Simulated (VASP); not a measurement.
Input:

```
HfO2
1.0
    3.55966     0.00000     0.00000
    0.00000     5.03413     0.00000
    0.00000     0.00000    25.54354
Hf O
6 12
Direct
  0.00000   0.00000   0.32580
  0.50000   0.50000   0.39548
  0.00000   0.00000   0.46516
  0.50000   0.50000   0.53484
  0.00000   0.00000   0.60452
  0.50000   0.50000   0.67420
  0.50000   0.25000   0.32580
  0.00000   0.25000   0.39548
  0.00000   0.75000   0.39548
  0.50000   0.75000   0.32580
  0.50000   0.25000   0.46516
  0.00000   0.25000   0.53484
  0.00000   0.75000   0.53484
  0.50000   0.75000   0.46516
  0.50000   0.25000   0.60452
  0.00000   0.25000   0.67420
  0.00000   0.75000   0.67420
  0.50000   0.75000   0.60452
```

Computed with r2SCAN meta-GGA, VASP's PBE PAW potentials (set 64) (plane waves; VASP). Run with PREC = Normal, LREAL = Auto, EDIFF = 1E-5, 450 eV cut-off, 6×4×1 Γ-centred mesh, Gaussian smearing of 0.050 eV, potentials Hf_pv O.

The cell is held fixed, so the Pulay error of the stress at this cut-off touches only the printed pressures. In at least one ionic step the electronic loop reached its limit of 100 iterations without converging.

Problem. The ions are relaxed within the symmetry of the starting slab, so distortions that break it, and may lower the energy further, are left out. Predict the relaxed structure.

Solution. 
```
HfO2
1.0
    3.55966     0.00000     0.00000
    0.00000     5.03413     0.00000
    0.00000     0.00000    25.54354
Hf O
6 12
Direct
  0.00000   0.00000   0.33487
  0.50000   0.50000   0.38700
  0.00000   0.00000   0.47015
  0.50000   0.50000   0.52985
  0.00000   0.00000   0.61300
  0.50000   0.50000   0.66513
  0.50000   0.24000   0.32417
  0.00000   0.25311   0.39541
  0.00000   0.74689   0.39541
  0.50000   0.76000   0.32417
  0.50000   0.24821   0.46480
  0.00000   0.25179   0.53520
  0.00000   0.74821   0.53520
  0.50000   0.75179   0.46480
  0.50000   0.24689   0.60459
  0.00000   0.26000   0.67583
  0.00000   0.74000   0.67583
  0.50000   0.75311   0.60459
```

Problem. How much energy does the relaxation gain?

Solution. The energy (σ→0) changes by -97.4 meV/atom, in 14 ionic steps.

| step | E(σ→0) (eV) | max force (eV/Å) | pressure (GPa) | volume (Å³) |
|---|---|---|---|---|
| 1 | -406.0840 | 4.635 | -4.21 | 457.74 |
| 2 | -407.1925 | 2.344 | -1.65 | 457.74 |
| 3 | -407.3211 | 2.166 | -2.44 | 457.74 |
| 4 | -407.7079 | 1.428 | -1.83 | 457.74 |
| 5 | -407.7081 | 1.438 | -1.80 | 457.74 |
| 6 | -407.8188 | 0.432 | -0.94 | 457.74 |
| 7 | -407.8248 | 0.271 | -1.14 | 457.74 |
| 8 | -407.8346 | 0.091 | -1.24 | 457.74 |
| 9 | -407.8346 | 0.102 | -1.24 | 457.74 |
| 10 | -407.8353 | 0.135 | -1.22 | 457.74 |
| 11 | -407.8359 | 0.074 | -1.23 | 457.74 |
| 12 | -407.8364 | 0.031 | -1.25 | 457.74 |
| 13 | -407.8364 | 0.030 | -1.25 | 457.74 |
| 14 | -407.8367 | 0.022 | -1.28 | 457.74 |

The cell is a thin slab with vacuum, built from HfO2 (fluorite, the high-temperature cubic form, which is unstable at 0 K; the monoclinic form is the stable one): (110) face.
